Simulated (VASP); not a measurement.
Given:

```
CELL_PARAMETERS angstrom
     -2.63587     2.63587     2.63587
      2.63587    -2.63587     2.63587
      2.63587     2.63587    -2.63587
ATOMIC_POSITIONS crystal
  K  0.00000 0.00000 0.00000
```

Calculation: vdW-DF2, VASP's PBE PAW potentials (set 64) (plane waves; VASP). Numerical set-up: 520 eV cut-off, 10×10×10 Γ-centred mesh, first-order Methfessel-Paxton smearing of 0.10 eV, potentials K_sv.

The job: K (bcc), 1 atom, vdW-DF2, static run, 520 eV, 10×10×10 Γ-centred mesh. Roughly how much core time does it take on a busy server core?

About 50 core-seconds (one run on a shared machine, a rough figure). It had 47 irreducible k-points, 8 bands, up to 1985 plane waves and 13 electronic steps.

The compound is K in the bcc structure. This cell is one point of a volume scan, at 1.06 of the reference volume.
